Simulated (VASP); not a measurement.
Computed with PBEsol GGA, VASP's PBE PAW potentials (set 64) (plane waves; VASP 6.6.1).

The input files of a VASP run:

### KPOINTS
```
Regular mesh
0
Gamma
12 12 12
```

**POSCAR**
```
TiH2
1
   -1.5834249312     1.5834249312     2.0666250025
    1.5834249312    -1.5834249312     2.0666250025
    1.5834249312     1.5834249312    -2.0666250025
H Ti
2 1
Direct
  0.7500000000   0.2500000000   0.5000000000
  0.2500000000   0.7500000000   0.5000000000
  0.0000000000   0.0000000000   0.0000000000
```

### INCAR
```
SYSTEM = TiH2
PREC = Accurate; ENCUT = 530; LREAL = .False.
LASPH = .True.
EDIFF = 1E-7; NELM = 100; ALGO = Normal
LMAXMIX = 4
ISMEAR = 1; SIGMA = 0.1
GGA = PS
IBRION = 6; NSW = 1; ISIF = 3
POTIM = 0.015; NFREE = 2
LWAVE = .False.; LCHARG = .False.
```

POTCAR, in this order: H Ti_sv (PBE.64 set). Program: vasp_std.

The run wrote:

**OSZICAR**
```
...
DAV:   3    -0.166440985333E+02    0.22877E-01   -0.13282E-02 12203   0.171E+00    0.847E-02
DAV:   4    -0.166402791581E+02    0.38194E-02   -0.16089E-03 11172   0.610E-01    0.227E-02
DAV:   5    -0.166395020907E+02    0.77707E-03   -0.90851E-05 12140   0.137E-01    0.852E-03
DAV:   6    -0.166394292271E+02    0.72864E-04   -0.47200E-06 11851   0.287E-02    0.185E-03
DAV:   7    -0.166394167234E+02    0.12504E-04   -0.10211E-07  8044   0.561E-03    0.477E-04
DAV:   8    -0.166394143851E+02    0.23383E-05   -0.23016E-08  5557   0.250E-03    0.152E-04
DAV:   9    -0.166394128648E+02    0.15203E-05   -0.63196E-09  5359   0.119E-03    0.490E-05
DAV:  10    -0.166394126514E+02    0.21341E-06   -0.17434E-09  5329   0.667E-04    0.186E-05
DAV:  11    -0.166394126345E+02    0.16936E-07   -0.56899E-10  5305   0.355E-04
  12 F= -.16639413E+02 E0= -.16639530E+02  d E =0.352290E-03
       N       E                     dE             d eps       ncg     rms          rms(c)
DAV:   1    -0.166975938101E+02   -0.58181E-01   -0.11369E+00 11659   0.165E+01    0.153E+00
DAV:   2    -0.166529865052E+02    0.44607E-01   -0.68543E-02 10703   0.356E+00    0.744E-01
DAV:   3    -0.166394422744E+02    0.13544E-01   -0.24227E-02 12013   0.224E+00    0.588E-02
DAV:   4    -0.166394444651E+02   -0.21907E-05   -0.16688E-03 10777   0.610E-01    0.301E-02
DAV:   5    -0.166394127295E+02    0.31736E-04   -0.41826E-05 16566   0.101E-01    0.719E-03
DAV:   6    -0.166394128072E+02   -0.77693E-07   -0.16256E-06 11433   0.154E-02    0.211E-03
DAV:   7    -0.166394126948E+02    0.11232E-06   -0.54242E-08  7989   0.405E-03    0.404E-04
DAV:   8    -0.166394126840E+02    0.10810E-07   -0.72356E-09  5428   0.148E-03
  13 F= -.16639413E+02 E0= -.16639530E+02  d E =0.352283E-03
       N       E                     dE             d eps       ncg     rms          rms(c)
DAV:   1    -0.166517060805E+02   -0.12293E-01   -0.41948E-01 11971   0.116E+01    0.746E-01
DAV:   2    -0.166427574301E+02    0.89487E-02   -0.25651E-02 10597   0.219E+00    0.363E-01
DAV:   3    -0.166397982194E+02    0.29592E-02   -0.52115E-03 12693   0.110E+00    0.331E-02
DAV:   4    -0.166398041646E+02   -0.59452E-05   -0.49089E-04 10715   0.324E-01    0.149E-02
DAV:   5    -0.166397993887E+02    0.47759E-05   -0.10003E-05 15521   0.452E-02    0.407E-03
DAV:   6    -0.166397994106E+02   -0.21935E-07   -0.24149E-07 10634   0.640E-03
  14 F= -.16639799E+02 E0= -.16639901E+02  d E =0.304222E-03
       N       E                     dE             d eps       ncg     rms          rms(c)
DAV:   1    -0.166402695450E+02   -0.47016E-03   -0.16515E-01 10916   0.234E+00    0.168E-01
DAV:   2    -0.166399582441E+02    0.31130E-03   -0.15374E-03 11975   0.412E-01    0.100E-01
DAV:   3    -0.166398006479E+02    0.15760E-03   -0.34351E-04 11171   0.162E-01    0.134E-02
DAV:   4    -0.166397994384E+02    0.12094E-05   -0.12103E-05 11408   0.653E-02    0.413E-03
DAV:   5    -0.166397994010E+02    0.37415E-07   -0.54412E-07 13845   0.105E-02
  15 F= -.16639799E+02 E0= -.16639901E+02  d E =0.304221E-03
       N       E                     dE             d eps       ncg     rms          rms(c)
DAV:   1    -0.166373155609E+02    0.24839E-02   -0.14754E-01  6451   0.249E+00    0.109E-01
DAV:   2    -0.166381364251E+02   -0.82086E-03   -0.11258E-03  7336   0.359E-01    0.674E-02
DAV:   3    -0.166394207007E+02   -0.12843E-02   -0.15752E-04  6535   0.114E-01    0.754E-03
DAV:   4    -0.166395826365E+02   -0.16194E-03   -0.69162E-06  7006   0.388E-02    0.291E-03
DAV:   5    -0.166396968197E+02   -0.11418E-03   -0.94114E-07  6988   0.116E-02    0.814E-04
DAV:   6    -0.166397179699E+02   -0.21150E-04   -0.72882E-08  3624   0.427E-03    0.216E-04
DAV:   7    -0.166397242172E+02   -0.62473E-05   -0.11684E-08  3161   0.148E-03    0.554E-05
DAV:   8    -0.166397245361E+02   -0.31884E-06   -0.25137E-09  3155   0.728E-04    0.306E-05
DAV:   9    -0.166397248943E+02   -0.35825E-06   -0.69696E-10  3122   0.376E-04    0.153E-05
DAV:  10    -0.166397249434E+02   -0.49127E-07   -0.25215E-10  3110   0.224E-04
  16 F= -.16639725E+02 E0= -.16639825E+02  d E =0.299338E-03
       N       E                     dE             d eps       ncg     rms          rms(c)
DAV:   1    -0.166401148598E+02   -0.38997E-03   -0.23649E-01  6427   0.301E+00    0.159E-01
DAV:   2    -0.166398688319E+02    0.24603E-03   -0.16284E-03  7045   0.440E-01    0.962E-02
DAV:   3    -0.166397260763E+02    0.14276E-03   -0.31808E-04  6634   0.154E-01    0.116E-02
DAV:   4    -0.166397250955E+02    0.98088E-06   -0.10423E-05  6820   0.578E-02    0.399E-03
DAV:   5    -0.166397249524E+02    0.14302E-06   -0.42505E-07  7365   0.107E-02    0.933E-04
DAV:   6    -0.166397249524E+02    0.40473E-10   -0.39464E-08  3952   0.307E-03
  17 F= -.16639725E+02 E0= -.16639825E+02  d E =0.299342E-03
       N       E                     dE             d eps       ncg     rms          rms(c)
DAV:   1    -0.166357631426E+02    0.39618E-02   -0.88177E-01  9008   0.267E+01    0.145E-01
DAV:   2    -0.166393356701E+02   -0.35725E-02   -0.40614E-02  6211   0.254E+00    0.644E-02
DAV:   3    -0.166393630684E+02   -0.27398E-04   -0.77442E-04  8167   0.298E-01    0.314E-02
DAV:   4    -0.166393556806E+02    0.73878E-05   -0.38003E-05  6601   0.665E-02    0.605E-03
DAV:   5    -0.166393550654E+02    0.61519E-06   -0.22075E-06  7306   0.290E-02    0.175E-03
DAV:   6    -0.166393548834E+02    0.18196E-06   -0.15078E-07  4801   0.667E-03    0.517E-04
DAV:   7    -0.166393548718E+02    0.11637E-07   -0.34385E-08  3224   0.373E-03
  18 F= -.16639355E+02 E0= -.16639454E+02  d E =0.298398E-03
       N       E                     dE             d eps       ncg     rms          rms(c)
DAV:   1    -0.166275098713E+02    0.11845E-01   -0.25388E+00  8707   0.459E+01    0.229E-01
DAV:   2    -0.166391535567E+02   -0.11644E-01   -0.13110E-01  6193   0.451E+00    0.835E-02
DAV:   3    -0.166393488105E+02   -0.19525E-03   -0.25170E-03  8233   0.551E-01    0.456E-02
DAV:   4    -0.166393543328E+02   -0.55224E-05   -0.96771E-05  7053   0.121E-01    0.800E-03
DAV:   5    -0.166393548887E+02   -0.55591E-06   -0.76699E-06  7376   0.508E-02    0.208E-03
DAV:   6    -0.166393548683E+02    0.20447E-07   -0.38502E-07  6732   0.149E-02
  19 F= -.16639355E+02 E0= -.16639454E+02  d E =0.298394E-03
       N       E                     dE             d eps       ncg     rms          rms(c)
DAV:   1    -0.166329170198E+02    0.64379E-02   -0.14356E+00  5067   0.374E+01    0.138E-01
DAV:   2    -0.166392291021E+02   -0.63121E-02   -0.69254E-02  3610   0.334E+00    0.582E-02
DAV:   3    -0.166392463724E+02   -0.17270E-04   -0.10855E-03  5404   0.409E-01    0.297E-02
DAV:   4    -0.166392358012E+02    0.10571E-04   -0.79318E-05  5359   0.207E-01    0.347E-03
DAV:   5    -0.166392386979E+02   -0.28967E-05   -0.14297E-05  4194   0.563E-02    0.177E-03
DAV:   6    -0.166392396523E+02   -0.95442E-06   -0.98217E-07  4177   0.133E-02    0.710E-04
DAV:   7    -0.166392398952E+02   -0.24293E-06   -0.11184E-07  2925   0.409E-03    0.222E-04
DAV:   8    -0.166392399205E+02   -0.25318E-07   -0.86146E-09  1883   0.139E-03
  20 F= -.16639240E+02 E0= -.16639339E+02  d E =0.297779E-03
       N       E                     dE             d eps       ncg     rms          rms(c)
DAV:   1    -0.166216456039E+02    0.17594E-01   -0.31737E+00  4867   0.523E+01    0.252E-01
DAV:   2    -0.166389510084E+02   -0.17305E-01   -0.19460E-01  3589   0.523E+00    0.725E-02
DAV:   3    -0.166392472093E+02   -0.29620E-03   -0.34654E-03  4668   0.628E-01    0.453E-02
DAV:   4    -0.166392399071E+02    0.73022E-05   -0.84343E-05  3802   0.110E-01    0.425E-03
DAV:   5    -0.166392398612E+02    0.45844E-07   -0.38250E-06  4351   0.308E-02    0.277E-03
DAV:   6    -0.166392399251E+02   -0.63895E-07   -0.10808E-07  2897   0.530E-03
  21 F= -.16639240E+02 E0= -.16639339E+02  d E =0.297768E-03
```

### OUTCAR
```
------------------------ aborting loop because EDIFF is reached ----------------------------------------
  FORCE on cell =-STRESS in cart. coord.  units (eV):
  Direction    XX          YY          ZZ          XY          YZ          ZX
  --------------------------------------------------------------------------------------
  Total        0.1556001      0.1556001      0.1379255      0.0000000      0.0000000      0.0000000
  in kB       12.0282894     12.0282894     10.6619938      0.0000000      0.0000000      0.0000000
  external PRESSURE =      11.5728575 kB  Pullay stress =       0.0000000 kB
  volume of cell :       20.73
      direct lattice vectors                 reciprocal lattice vectors
    -1.583424931  1.583424931  2.066625002     0.000000000  0.315771206  0.241940361
     1.583424931 -1.583424931  2.066625002     0.315771206  0.000000000  0.241940361
     1.583424931  1.583424931 -2.066625002     0.315771206  0.315771206  0.000000000
 POSITION                                       TOTAL-FORCE (eV/Angst)
 -----------------------------------------------------------------------------------
     -0.00000      1.58342      1.03331         0.000000     -0.000000     -0.078723
      1.58342     -0.00000      1.03331        -0.000000      0.000000     -0.078723
      0.00000      0.00000     -0.01500        -0.000000     -0.000000      0.157445
 -----------------------------------------------------------------------------------
    total drift:                                0.000001     -0.000000      0.000312
  FREE ENERGIE OF THE ION-ELECTRON SYSTEM (eV)
  ---------------------------------------------------
  free  energy   TOTEN  =       -16.6392399251 eV

  energy  without entropy=      -16.6395376927  energy(sigma->0) =      -16.63933918

   1 f  =   41.615982 THz   261.480929 2PiTHz 1388.159753 cm-1   172.109797 meV
             X         Y         Z           dx          dy          dz
     -0.000000  1.583425  1.033313    -0.000000    0.000000   -0.707107
      1.583425 -0.000000  1.033313    -0.000000    0.000000    0.707107
      0.000000  0.000000  0.000000    -0.000000   -0.000000    0.000000

   2 f  =   39.194923 THz   246.268962 2PiTHz 1307.401889 cm-1   162.097102 meV
             X         Y         Z           dx          dy          dz
     -0.000000  1.583425  1.033313     0.439664   -0.553801   -0.000000
      1.583425 -0.000000  1.033313    -0.439664    0.553801    0.000000
      0.000000  0.000000  0.000000    -0.000000    0.000000    0.000000

   3 f  =   39.194923 THz   246.268962 2PiTHz 1307.401889 cm-1   162.097102 meV
             X         Y         Z           dx          dy          dz
     -0.000000  1.583425  1.033313     0.553801    0.439664   -0.000000
      1.583425 -0.000000  1.033313    -0.553801   -0.439664    0.000000
      0.000000  0.000000  0.000000    -0.000000    0.000000    0.000000

   4 f  =   36.561099 THz   229.720162 2PiTHz 1219.546998 cm-1   151.204489 meV
             X         Y         Z           dx          dy          dz
     -0.000000  1.583425  1.033313    -0.000000    0.000000    0.692808
      1.583425 -0.000000  1.033313    -0.000000    0.000000    0.692808
      0.000000  0.000000  0.000000     0.000000    0.000000   -0.200083

   5 f  =   34.700263 THz   218.028181 2PiTHz 1157.476172 cm-1   143.508691 meV
             X         Y         Z           dx          dy          dz
     -0.000000  1.583425  1.033313     0.692581   -0.016002    0.000000
      1.583425 -0.000000  1.033313     0.692581   -0.016002   -0.000000
      0.000000  0.000000  0.000000    -0.200322    0.004628   -0.000000

   6 f  =   34.700263 THz   218.028181 2PiTHz 1157.476172 cm-1   143.508691 meV
             X         Y         Z           dx          dy          dz
     -0.000000  1.583425  1.033313     0.016002    0.692581    0.000000
      1.583425 -0.000000  1.033313     0.016002    0.692581   -0.000000
      0.000000  0.000000  0.000000    -0.004628   -0.200322    0.000000

   7 f/i=    0.004791 THz     0.030103 2PiTHz    0.159810 cm-1     0.019814 meV
             X         Y         Z           dx          dy          dz
     -0.000000  1.583425  1.033313    -0.141574   -0.005660   -0.000000
      1.583425 -0.000000  1.033313    -0.141574   -0.005660   -0.000000
      0.000000  0.000000  0.000000    -0.978937   -0.039136   -0.000000

   8 f/i=    0.004791 THz     0.030103 2PiTHz    0.159810 cm-1     0.019814 meV
             X         Y         Z           dx          dy          dz
     -0.000000  1.583425  1.033313     0.005660   -0.141574   -0.000000
      1.583425 -0.000000  1.033313     0.005660   -0.141574   -0.000000
      0.000000  0.000000  0.000000     0.039136   -0.978937   -0.000000

   9 f/i=    0.005861 THz     0.036828 2PiTHz    0.195514 cm-1     0.024241 meV
             X         Y         Z           dx          dy          dz
     -0.000000  1.583425  1.033313     0.000000   -0.000000    0.141480
      1.583425 -0.000000  1.033313     0.000000   -0.000000    0.141480
      0.000000  0.000000  0.000000     0.000000   -0.000000    0.979779

 ELASTIC MODULI CONTR FROM IONIC RELAXATION (kBar)
 Direction    XX          YY          ZZ          XY          YZ          ZX
 --------------------------------------------------------------------------------
 XX        -428.9871    428.9871     -0.0000      0.0000     -0.0000     -0.0000
 YY         428.9871   -428.9871      0.0000      0.0000      0.0000      0.0000
 ZZ          -0.0000      0.0000     -0.0000      0.0000     -0.0000      0.0000
 XY           0.0000      0.0000      0.0000      0.0000      0.0000      0.0000
 YZ          -0.0000      0.0000     -0.0000      0.0000   -489.2759      0.0000
 ZX          -0.0000      0.0000      0.0000      0.0000      0.0000   -489.2761
 --------------------------------------------------------------------------------

 TOTAL ELASTIC MODULI (kBar)
 Direction    XX          YY          ZZ          XY          YZ          ZX
 --------------------------------------------------------------------------------
 XX        2402.3585   1095.3626   1343.7530      0.0000     -0.0000     -0.0000
 YY        1095.3626   2402.3585   1343.7530      0.0000      0.0000      0.0000
 ZZ        1343.7530   1343.7530   1687.2506      0.0000     -0.0000      0.0000
 XY           0.0000      0.0000      0.0000    113.6854      0.0000      0.0000
 YZ          -0.0000      0.0000     -0.0000      0.0000    210.0595      0.0000
 ZX          -0.0000      0.0000      0.0000      0.0000      0.0000    210.0594
 --------------------------------------------------------------------------------
```
(Selected blocks of OUTCAR.)

Finite-difference elastic constants of metals are sensitive to mesh and smearing; shear constants can be off by tens of GPa.

The structure comes from a measured TiH2 entry (I4/mmm) of the Crystallography Open Database, whose conditions weren't checked. It was relaxed first, but the cell isn't stress-free at these settings: a pressure of about 12 kB (1.2 GPa) remains, and the elastic constants are for this slightly compressed cell.
